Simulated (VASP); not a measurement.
# Si4BBr2 (P-3m1) in VASP: single point with PBE

Aim: the single point of Si4BBr2 with PBE.

Everything below comes from runs of VASP 6.6.1. Logs are shortened: lines on timing, memory, paths and dates and some standing lists are left out, and cuts for length are marked.

### Step 1. The cell of the first run

It takes space group P-3m1 (No. 164, trigonal). Conventional cell: a = 3.676 Å, b = 3.676 Å, c = 13.951 Å, α = 90.00°, β = 90.00°, γ = 120.00°. Around Si (site symmetry 3m) lie 1 Br at 2.25 Å and 3 B at 2.30 Å. Si (site symmetry 3m) has 3 Si at 2.22 Å as nearest neighbours. Around B (site symmetry -3m) lie 6 Si at 2.30 Å. Around Br (site symmetry 3m) lie 1 Si at 2.25 Å.

The cell was built by a generator and needn't be a form met in nature.

### Step 2. Single point, PBE (species swapped into the Ga2NiS4 type (P-3m1, No. 164))

Contents of INCAR:

```
SYSTEM = Si4BBr2
PREC = Accurate
ENCUT = 520
EDIFF = 1E-6
ISMEAR = 0
SIGMA = 0.1
LREAL = .False.
LASPH = .True.
NELM = 100
ALGO = Fast
ISIF = 2
LWAVE = .False.
LCHARG = .False.
GGA = PE
NBANDS = 26
```

Contents of KPOINTS:

```
regular mesh
0
Gamma
  12 12 4
  0 0 0
```

Contents of POSCAR:

```
Si4BBr2
1.0
    3.6762355088      0.0000000000      0.0000000000
   -1.8381177544      3.1837133409      0.0000000000
    0.0000000000      0.0000000000     13.9510105075
Si B Br
4 1 2
Direct
    0.3333333333      0.6666666667      0.5628553438
    0.6666666667      0.3333333333      0.4371446562
    0.3333333333      0.6666666667      0.0239077046
    0.6666666667      0.3333333333      0.9760922954
    0.0000000000      0.0000000000      0.5000000000
    0.6666666667      0.3333333333      0.2760600769
    0.3333333333      0.6666666667      0.7239399231
```

Potentials or basis: VASP PAW PBE potentials, release 64 (Si, B, Br).

Launch:

```
cat potpaw_PBE.64/Si/POTCAR potpaw_PBE.64/B/POTCAR potpaw_PBE.64/Br/POTCAR > POTCAR
mpirun -np 1 vasp_std > vasp.out
```

OUTCAR:

```text
SYSTEM = Si4BBr2
   PREC = Accurate
   ENCUT = 520
   EDIFF = 1E-6
   ISMEAR = 0
   LREAL = .False.
   LASPH = .True.
   NELM = 100
   ISIF = 2
   GGA = PE

 ion  position               nearest neighbor table
   1  0.333  0.667  0.563-   7 2.25   5 2.30   5 2.30   5 2.30   2 2.75   2 2.75   2 2.75
   2  0.667  0.333  0.437-   6 2.25   5 2.30   5 2.30   5 2.30   1 2.75   1 2.75   1 2.75
   3  0.333  0.667  0.024-   4 2.22   4 2.22   4 2.22
   4  0.667  0.333  0.976-   3 2.22   3 2.22   3 2.22
   5  0.000  0.000  0.500-   1 2.30   2 2.30   1 2.30   2 2.30   2 2.30   1 2.30
   6  0.667  0.333  0.276-   2 2.25
   7  0.333  0.667  0.724-   1 2.25

  LATTYP: Found a hexagonal cell.
 ALAT       =     3.6762355088
 C/A-ratio  =     3.7949175112

  Lattice vectors:

 A1 = (   3.6762355088,   0.0000000000,   0.0000000000)
 A2 = (  -1.8381177544,   3.1837133409,   0.0000000000)
 A3 = (   0.0000000000,   0.0000000000,  13.9510105075)

Analysis of symmetry for initial positions (statically):
=====================================================================
 Subroutine PRICEL returns:
 Original cell was already a primitive cell.

 Routine SETGRP: Setting up the symmetry group for a
 hexagonal supercell.

 Subroutine GETGRP returns: Found 12 space group operations
 (whereof 12 operations were pure point group operations)
 out of a pool of 24 trial point group operations.

The static configuration has the point symmetry D_3d.

Analysis of symmetry for dynamics (positions and initial velocities):
=====================================================================
 Subroutine PRICEL returns:
 Original cell was already a primitive cell.

 Routine SETGRP: Setting up the symmetry group for a
 hexagonal supercell.

 Subroutine GETGRP returns: Found 12 space group operations
 (whereof 12 operations were pure point group operations)
 out of a pool of 24 trial point group operations.

The dynamic configuration has the point symmetry D_3d.

 Subroutine INISYM returns: Found 12 space group operations
 (whereof 12 operations are pure point group operations),
 and found     1 'primitive' translations

----------------------------------------------------------------------------------------

                                     Primitive cell

  volume of cell :     163.2837

  direct lattice vectors                    reciprocal lattice vectors
     3.676235509  0.000000000  0.000000000     0.272017393  0.157049315  0.000000000
    -1.838117754  3.183713341  0.000000000     0.000000000  0.314098630  0.000000000
     0.000000000  0.000000000 13.951010507     0.000000000  0.000000000  0.071679396

  length of vectors
     3.676235509  3.676235509 13.951010507     0.314098630  0.314098630  0.071679396

  position of ions in fractional coordinates (direct lattice)
     0.333333333  0.666666667  0.562855344
     0.666666667  0.333333333  0.437144656
     0.333333333  0.666666667  0.023907705
     0.666666667  0.333333333  0.976092295
     0.000000000  0.000000000  0.500000000
     0.666666667  0.333333333  0.276060077
     0.333333333  0.666666667  0.723939923

  ion indices of the primitive-cell ions
   primitive index   ion index
                 1           1
                 2           2
                 3           3
                 4           4
                 5           5
                 6           6
                 7           7

----------------------------------------------------------------------------------------

 KPOINTS: regular mesh

Automatic generation of k-mesh.
 Grid dimensions read from file:
 generate k-points for:   12   12    4

 Generating k-lattice:

  Cartesian coordinates                     Fractional coordinates (reciprocal lattice)
     0.022668116  0.013087443  0.000000000     0.083333333 -0.000000000  0.000000000
     0.000000000  0.026174886  0.000000000     0.000000000  0.083333333  0.000000000
     0.000000000  0.000000000  0.017919849     0.000000000  0.000000000  0.250000000

  Length of vectors
     0.026174886  0.026174886  0.017919849

  Shift w.r.t. Gamma in fractional coordinates (k-lattice)
     0.000000000  0.000000000  0.000000000

 Subroutine IBZKPT returns following result:
 ===========================================

 Found     69 irreducible k-points:

 Following reciprocal coordinates:
            Coordinates               Weight
  0.000000  0.000000  0.000000      1.000000
  0.083333  0.000000  0.000000      6.000000
  0.166667 -0.000000  0.000000      6.000000
  0.250000  0.000000  0.000000      6.000000
  0.333333  0.000000  0.000000      6.000000
  0.416667  0.000000  0.000000      6.000000
[... 16 lines left out ...]
  0.166667 -0.000000  0.250000      6.000000
  0.000000  0.166667  0.250000      6.000000
 [... further k-points ...]
   k-points           NKPTS =     69   k-points in BZ     NKDIM =     69   number of bands    NBANDS=     26
   number of dos      NEDOS =    301   number of ions     NIONS =      7
   total plane-waves  NPLWV =  84672
   dimension x,y,z NGX =    28 NGY =   28 NGZ =  108
   dimension x,y,z NGXF=    56 NGYF=   56 NGZF=  216
   ions per type =               4   1   2
   NGX,Y,Z   is equivalent  to a cutoff of  12.66, 12.66, 12.87 a.u.
   NGXF,Y,Z  is equivalent  to a cutoff of  25.32, 25.32, 25.74 a.u.
 SYSTEM =  Si4BBr2
   PREC   = accura    normal or accurate (medium, high low for compatibility)
   ISTART =      0    job   : 0-new  1-cont  2-samecut
   ICHARG =      2    charge: 1-file 2-atom 10-const
   ISPIN  =      1    spin polarized calculation?
   LNONCOLLINEAR =      F non collinear calculations
   LSORBIT =      F    spin-orbit coupling
   LASPH  =      T    aspherical Exc in radial PAW
   ENCUT  =  520.0 eV  38.22 Ry    6.18 a.u.   6.84  6.84 25.94*2*pi/ulx,y,z
   NELM   =    100;   NELMIN=  2; NELMDL= -5     # of ELM steps
   EDIFF  = 0.1E-05   stopping-criterion for ELM
   LREAL  =      F    real-space projection
   EDIFFG = 0.1E-04   stopping-criterion for IOM
   NSW    =      0    number of steps for IOM
   IBRION =     -1    ionic relax: 0-MD 1-quasi-New 2-CG
   NFREE  =      0    steps in history (QN), initial steepest desc. (CG)
   ISIF   =      2    stress and relaxation
   ISYM   =      2    0-nonsym 1-usesym 2-fastsym
   POTIM  = 0.5000    time-step for ionic-motion
   TEBEG  =    0.0;   TEEND  =   0.0 temperature during run
   PSTRESS=    0.0 pullay stress
   NELECT =      33.0000    total number of electrons
   NUPDOWN=      -1.0000    fix difference up-down
   EMIN   =  10.00;   EMAX   =-10.00  energy-range for DOS
   EFERMI =   0.00;   METHOD = LEGACY
   ISMEAR =     0;   SIGMA  =   0.10  broadening in eV -4-tet -1-fermi 0-gaus
   EFERMI_NEDOS =   21; number of points for ismear=-14 and -15
   IALGO  =     68    algorithm
   IMIX   =      4    mixing-type and parameters
     AMIX     =   0.40;   BMIX     =  1.00
     AMIX_MAG =   1.60;   BMIX_MAG =  1.00
  volume/ion in A,a.u.               =      23.33       157.41
  Fermi-wavevector in a.u.,A,eV,Ry     =   0.960724  1.815505 12.558041  0.922990
  Thomas-Fermi vector in A             =   2.090033
   LORBIT       =      0    0 simple, 1 ext, 2 COOP (PROOUT), +10 PAW based schemes
   GGA     = PE    functional components
   LHFCALC =     F    Hartree Fock is set to
   AEXX    =    0.0000 exact exchange contribution
   IVDW    =     0    specifies the selected vdW correction
   LEPSILON=     F    determine dielectric tensor
   LRPA    =     F    only Hartree local field effects (RPA)
 non-spin polarized calculation
 RMM-DIIS sequential band-by-band and
 Gauss-broadening in eV      SIGMA  =   0.10
  energy-cutoff  :      520.00
  volume of cell :      163.28
 maximum number of plane-waves:      4422
   NGX = 13   NGY = 13   NGZ = 51

 number of electron      32.9999998 magnetization

 Free energy of the ion-electron system (eV)
  ---------------------------------------------------
  ext. energy  EPLUGINS =         0.00000000
  ---------------------------------------------------
  free energy    TOTEN  =       -29.87655921 eV

  energy without entropy =      -29.87079636  energy(sigma->0) =      -29.87367778

 E-fermi :   3.4078     XC(G=0):  -8.6559

 val. band max:        3.4075198582   @ k =   0.3333   0.3333   0.2500
 cond. band min:       3.4120721852   @ k =  -0.1667   0.5000   0.2500
 fundamental gap:      0.0045523270
 Fermi energy:         3.4077551414

 k-point     1 :       0.0000    0.0000    0.0000
  band No.  band energies     occupation
      1     -12.4208      2.00000
      2     -12.3488      2.00000
      3      -9.0816      2.00000
      4      -7.6913      2.00000
      5      -4.3082      2.00000
      6      -2.0734      2.00000
[... 18 lines left out ...]
     25       7.7622      0.00000
     26       8.9066      0.00000

 k-point     2 :       0.0833    0.0000    0.0000
  band No.  band energies     occupation
      1     -12.3900      2.00000
      2     -12.3211      2.00000
      3      -8.9962      2.00000
      4      -7.6001      2.00000
      5      -4.2516      2.00000
      6      -2.0520      2.00000
[... 18 lines left out ...]
     25       7.8698      0.00000
     26       8.3815      0.00000

 k-point     3 :       0.1667   -0.0000    0.0000
  band No.  band energies     occupation
      1     -12.3042      2.00000
      2     -12.2440      2.00000
      3      -8.7400      2.00000
      4      -7.3284      2.00000
      5      -4.0958      2.00000
      6      -2.0126      2.00000
[... 18 lines left out ...]
     25       8.4934      0.00000
     26       9.0869      0.00000

 k-point     4 :       0.2500    0.0000    0.0000
  band No.  band energies     occupation
      1     -12.1824      2.00000
      2     -12.1350      2.00000
      3      -8.3132      2.00000
      4      -6.8823      2.00000
      5      -3.9126      2.00000
      6      -2.1819      2.00000
[... 18 lines left out ...]
     25       8.7589      0.00000
     26       9.5705      0.00000

 k-point     5 :       0.3333    0.0000    0.0000
  band No.  band energies     occupation
      1     -12.0547      2.00000
      2     -12.0217      2.00000
      3      -7.7175      2.00000
      4      -6.2788      2.00000
      5      -4.0809      2.00000
      6      -2.7999      2.00000
[... 18 lines left out ...]
     25       9.3383      0.00000
     26       9.6355      0.00000

 k-point     6 :       0.4167    0.0000    0.0000
  band No.  band energies     occupation
      1     -11.9561      2.00000
      2     -11.9366      2.00000
      3      -6.9589      2.00000
      4      -5.5785      2.00000
      5      -4.9925      2.00000
      6      -2.8942      2.00000
[... 427 lines left out ...]
 k-point    21 :       0.0833    0.0000    0.2500
  band No.  band energies     occupation
      1     -12.3898      2.00000
      2     -12.3213      2.00000
      3      -8.9957      2.00000
      4      -7.6016      2.00000
      5      -4.2399      2.00000
      6      -2.1099      2.00000
[... 18 lines left out ...]
     25       7.8585      0.00000
     26       8.4588      0.00000

 k-point    22 :       0.0000    0.0833    0.2500
  band No.  band energies     occupation
      1     -12.3898      2.00000
      2     -12.3213      2.00000
      3      -8.9957      2.00000
      4      -7.6016      2.00000
      5      -4.2400      2.00000
      6      -2.1096      2.00000
[... 18 lines left out ...]
     25       7.8547      0.00000
     26       8.5703      0.00000

 k-point    23 :       0.1667   -0.0000    0.2500
  band No.  band energies     occupation
      1     -12.3040      2.00000
      2     -12.2442      2.00000
      3      -8.7395      2.00000
      4      -7.3298      2.00000
      5      -4.0847      2.00000
      6      -2.0609      2.00000
[... 18 lines left out ...]
     25       8.5172      0.00000
     26       9.0708      0.00000

 k-point    24 :       0.0000    0.1667    0.2500
  band No.  band energies     occupation
      1     -12.3040      2.00000
      2     -12.2442      2.00000
      3      -8.7395      2.00000
      4      -7.3298      2.00000
      5      -4.0851      2.00000
      6      -2.0582      2.00000
[... 18 lines left out ...]
     25       8.4929      0.00000
     26       9.1506      0.00000

 [... further k-points ...]
[... 5 lines left out ...]
  --------------------------------------------------------------------------------------
  -------------------------------------------------------------------------------------
  Total       -0.0031422     -0.0031422     -0.0118939      0.0000000      0.0000000      0.0000000
  in kB       -0.0308319     -0.0308319     -0.1167054      0.0000000      0.0000000      0.0000000
  external PRESSURE =      -0.0594564 kB  Pullay stress =       0.0000000 kB

 VOLUME and BASIS-vectors are now :
 -----------------------------------------------------------------------------
  energy-cutoff  :      520.00
  volume of cell :      163.28
      direct lattice vectors                 reciprocal lattice vectors
     3.676235509  0.000000000  0.000000000     0.272017393  0.157049315  0.000000000
    -1.838117754  3.183713341  0.000000000     0.000000000  0.314098630  0.000000000
     0.000000000  0.000000000 13.951010507     0.000000000  0.000000000  0.071679396

 POSITION                                       TOTAL-FORCE (eV/Angst)
 -----------------------------------------------------------------------------------
     -0.00000      2.12248      7.85240        -0.000000     -0.000000     -0.006747
      1.83812      1.06124      6.09861         0.000000      0.000000      0.006747
     -0.00000      2.12248      0.33354        -0.000000      0.000000     -0.016484
      1.83812      1.06124     13.61747         0.000000     -0.000000      0.016484
      0.00000      0.00000      6.97551         0.000000      0.000000     -0.000000
      1.83812      1.06124      3.85132         0.000000     -0.000000     -0.001070
     -0.00000      2.12248     10.09969        -0.000000      0.000000      0.001070
 -----------------------------------------------------------------------------------
    total drift:                               -0.000000      0.000000      0.000000

  FREE ENERGIE OF THE ION-ELECTRON SYSTEM (eV)
  ---------------------------------------------------
  free  energy   TOTEN  =       -29.8765592051 eV

  energy  without entropy=      -29.8707963647  energy(sigma->0) =      -29.87367778
```

It took 3.5 min on 1 thread of Intel Xeon Platinum 8488C (Sapphire Rapids), shared host; peak memory 0.43 GiB.

Results:

* Free energy: -29.8766 eV
* Pressure: 0.0 GPa
* Largest force: 0.016 eV/Å
* Band gap on the k mesh: none (metal or under the smearing width)

Forces in eV/Å, atoms in the order of the input:
```
Si   0.000  0.000 -0.007
Si   0.000  0.000  0.007
Si   0.000  0.000 -0.016
Si   0.000  0.000  0.016
B    0.000  0.000  0.000
Br   0.000  0.000 -0.001
Br   0.000  0.000  0.001
```

Levels at points of the mesh, in eV from the Fermi level:
```tsv
k point	band 15	band 16	band 17	band 18	band 19	band 20
(0.00, 0.00, 0.00)	-0.26	-0.26	0.67	0.67	1.93	2.37
(0.50, 0.00, 0.00)	-1.83	-1.50	-0.85	0.56	0.67	1.93
(0.00, 0.00, 0.50)	-0.26	-0.26	0.67	0.67	2.29	2.64
(0.50, 0.00, 0.50)	-1.89	-1.42	-0.83	0.33	0.89	1.93
```

Caveat: this functional lacks dispersion, which binds the layers, so the pressure and a relaxed spacing across them are unreliable; an odd number of electrons without spin polarisation forces a metal; a magnetic or distorted state may lie lower.
